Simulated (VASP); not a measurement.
Calculation: vdW-DF-cx, VASP's PBE PAW potentials (set 64) (plane waves; VASP 6.6.1).

Input for VASP

**INCAR**
```
! general
SYSTEM   = HfS2
PREC     = Accurate
ENCUT    = 520
LREAL    = .False.
LASPH    = .True.
ICHARG   = 11   ! fixed density

! electronic loop
EDIFF    = 1E-7   ! SCF stop (eV)
NELM     = 100   ! most electronic steps
ALGO     = Normal   ! blocked Davidson
LMAXMIX  = 6   ! l cut-off of mixed one-centre charges

! smearing
ISMEAR   = 0   ! Gaussian
SIGMA    = 0.05   ! width (eV)

! functional
GGA      = CX
LUSE_VDW = .True.
AGGAC    = 0.0

! output
LWAVE    = .False.
LCHARG   = .False.
LORBIT   = 11
```

**POSCAR**
```
HfS2
1
    1.7994815621    -3.1167932827    -0.0000000000
    1.7994815621     3.1167932827    -0.0000000000
   -0.0000000000    -0.0000000000     5.8267968257
Hf S
1 2
Direct
  0.0000000000   1.0000000000   0.0000000000
  0.3333330000   0.6666670000   0.2493960388
  0.6666670000   0.3333330000   0.7506039612
```

File KPOINTS:
```
k-points along high-symmetry lines
10
Line-mode
Reciprocal
  0.000000   0.000000   0.000000 ! GAMMA
  0.500000   0.000000   0.000000 ! M

  0.500000   0.000000   0.000000 ! M
  0.333333   0.333333   0.000000 ! K

  0.333333   0.333333   0.000000 ! K
  0.000000   0.000000   0.000000 ! GAMMA

  0.000000   0.000000   0.000000 ! GAMMA
  0.000000   0.000000   0.500000 ! A

  0.000000   0.000000   0.500000 ! A
  0.500000   0.000000   0.500000 ! L

  0.500000   0.000000   0.500000 ! L
  0.333333   0.333333   0.500000 ! H

  0.333333   0.333333   0.500000 ! H
  0.000000   0.000000   0.500000 ! A

  0.500000   0.000000   0.500000 ! L
  0.500000   0.000000   0.000000 ! M

  0.333333   0.333333   0.500000 ! H
  0.333333   0.333333   0.000000 ! K
```

POTCAR, in this order: Hf_pv S (PBE.64 set). Program: vasp_std. Read from the step before: CHGCAR.

What VASP printed:

File OSZICAR:
```
       N       E                     dE             d eps       ncg     rms          rms(c)
DAV:   1     0.955881911103E+02    0.95588E+02   -0.11317E+04  2724   0.131E+03
DAV:   2    -0.122432861135E+02   -0.10783E+03   -0.10580E+03  3610   0.258E+02
DAV:   3    -0.172760923602E+02   -0.50328E+01   -0.49859E+01  3631   0.491E+01
DAV:   4    -0.173511947790E+02   -0.75102E-01   -0.75069E-01  3653   0.676E+00
DAV:   5    -0.173527432777E+02   -0.15485E-02   -0.15483E-02  3827   0.886E-01
DAV:   6    -0.173527959613E+02   -0.52684E-04   -0.52682E-04  3788   0.157E-01
DAV:   7    -0.173527976156E+02   -0.16544E-05   -0.16543E-05  3933   0.236E-02
DAV:   8    -0.173527976935E+02   -0.77845E-07   -0.77848E-07  3349   0.446E-03
   1 F= -.17352798E+02 E0= -.17352798E+02  d E =-.519112E-15
```

**OUTCAR**
```
 val. band max:        3.5178155636   @ k =   0.0370   0.0370   0.0000

 cond. band min:       4.4095505584   @ k =   0.5000   0.0000   0.5000



 k-point     1 :       0.0000    0.0000    0.0000
  band No.  band energies     occupation
      1     -27.2616      2.00000
      2     -27.1481      2.00000
      3     -27.1481      2.00000
      4      -9.7176      2.00000
      5      -7.9223      2.00000
      6      -1.4777      2.00000
      7       0.6955      2.00000
      8       0.6955      2.00000
      9       3.4162      2.00000
     10       3.4162      2.00000
     11       3.5084      2.00000
     12       5.4153      0.00000
     13       5.4153      0.00000
     14       5.9642      0.00000
     15       8.8138      0.00000

 k-point     2 :       0.0556    0.0000    0.0000
  band No.  band energies     occupation
      1     -27.2603      2.00000
      2     -27.1546      2.00000
      3     -27.1495      2.00000
      4      -9.6799      2.00000
      5      -7.9282      2.00000
      6      -1.4307      2.00000
      7       0.6458      2.00000
      8       0.7155      2.00000
      9       3.1492      2.00000
     10       3.3112      2.00000
     11       3.5167      2.00000
     12       5.4449      0.00000
     13       5.5372      0.00000
     14       6.0180      0.00000
     15       8.6672      0.00000

 k-point     3 :       0.1111    0.0000    0.0000
  band No.  band energies     occupation
      1     -27.2567      2.00000
      2     -27.1733      2.00000
      3     -27.1537      2.00000
      4      -9.5693      2.00000
      5      -7.9455      2.00000
      6      -1.2926      2.00000
      7       0.5216      2.00000
      8       0.7711      2.00000
      9       2.5264      2.00000
     10       3.0648      2.00000
     11       3.5004      2.00000
     12       5.4064      0.00000
     13       5.8289      0.00000
     14       6.1930      0.00000
     15       8.4514      0.00000

...
```

The density is held fixed in this step, so its total energy and stress have no physical meaning. Unless said otherwise, spin-orbit coupling is left out, though it shifts the bands of the heavy elements here.

The compound is HfS2 in the 1T layered structure. It was relaxed first.
